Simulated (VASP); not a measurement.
OSZICAR of a VASP run on SrTe (rock salt):

**OSZICAR**
```
       N       E                     dE             d eps       ncg     rms          rms(c)
DAV:   1     0.749256707797E+02    0.74926E+02   -0.72418E+03   384   0.119E+03
DAV:   2    -0.354710824388E+01   -0.78473E+02   -0.73735E+02   460   0.205E+02
DAV:   3    -0.818279968493E+01   -0.46357E+01   -0.45908E+01   540   0.462E+01
DAV:   4    -0.834811774981E+01   -0.16532E+00   -0.16520E+00   592   0.834E+00
DAV:   5    -0.835122210275E+01   -0.31044E-02   -0.31042E-02   512   0.102E+00    0.152E+01
DAV:   6    -0.825640822698E+01    0.94814E-01   -0.18884E-01   468   0.260E+00    0.918E+00
DAV:   7    -0.826137168685E+01   -0.49635E-02   -0.21565E-01   512   0.319E+00    0.922E-01
DAV:   8    -0.826087918464E+01    0.49250E-03   -0.27114E-02   460   0.846E-01    0.296E-01
DAV:   9    -0.826111942402E+01   -0.24024E-03   -0.90858E-04   496   0.247E-01    0.101E-01
DAV:  10    -0.826130799477E+01   -0.18857E-03   -0.15277E-04   440   0.860E-02    0.261E-02
DAV:  11    -0.826133131265E+01   -0.23318E-04   -0.24996E-05   508   0.340E-02    0.238E-02
DAV:  12    -0.826133194662E+01   -0.63397E-06   -0.26201E-06   476   0.990E-03
   1 F= -.82613319E+01 E0= -.82613319E+01  d E =-.826133E+01
       N       E                     dE             d eps       ncg     rms          rms(c)
DAV:   1    -0.834650270160E+01   -0.85171E-01   -0.19558E+00   444   0.106E+01    0.231E+00
DAV:   2    -0.829145076767E+01    0.55052E-01   -0.16975E-01   512   0.321E+00    0.114E+00
DAV:   3    -0.826901140398E+01    0.22439E-01   -0.36942E-02   664   0.127E+00    0.927E-01
DAV:   4    -0.826737443145E+01    0.16370E-02   -0.85816E-03   696   0.543E-01    0.502E-01
DAV:   5    -0.826786848509E+01   -0.49405E-03   -0.45433E-03   640   0.369E-01    0.696E-02
DAV:   6    -0.826786316524E+01    0.53199E-05   -0.77937E-05   448   0.678E-02    0.361E-02
DAV:   7    -0.826786167603E+01    0.14892E-05   -0.95411E-06   620   0.229E-02    0.773E-03
DAV:   8    -0.826786139454E+01    0.28150E-06   -0.68838E-07   288   0.725E-03
   2 F= -.82678614E+01 E0= -.82678614E+01  d E =-.652945E-02
       N       E                     dE             d eps       ncg     rms          rms(c)
DAV:   1    -0.826923869342E+01   -0.13770E-02   -0.30774E-02   448   0.132E+00    0.254E-01
DAV:   2    -0.826833602855E+01    0.90266E-03   -0.25436E-03   504   0.407E-01    0.133E-01
DAV:   3    -0.826797031399E+01    0.36571E-03   -0.77505E-04   652   0.183E-01    0.937E-02
DAV:   4    -0.826797602625E+01   -0.57123E-05   -0.70678E-05   716   0.517E-02    0.510E-02
DAV:   5    -0.826799154111E+01   -0.15515E-04   -0.63831E-05   644   0.426E-02    0.681E-03
DAV:   6    -0.826799130730E+01    0.23381E-06   -0.10955E-06   360   0.800E-03
   3 F= -.82679913E+01 E0= -.82679913E+01  d E =-.665936E-02
```

### Question
Which electronic solver shows in the log?

### Answer
It is blocked Davidson (ALGO = Normal, or the opening steps of other solvers). The INCAR had ALGO = Normal.

### Question
Can the final energy be trusted as converged?

### Answer
The calculation finished and met its thresholds. It stopped with EDIFF = 1E-6, NELM = 100, NSW = 60 and EDIFFG = -0.01 after 3 ionic steps (PBE GGA, plane waves, VASP's PBE PAW potentials (set 64)). Energy and stress use the plane-wave basis of the starting cell.

The compound is SrTe in the rock salt structure. This run relaxes it. Symmetry was kept, so distortions that lower it aren't found.
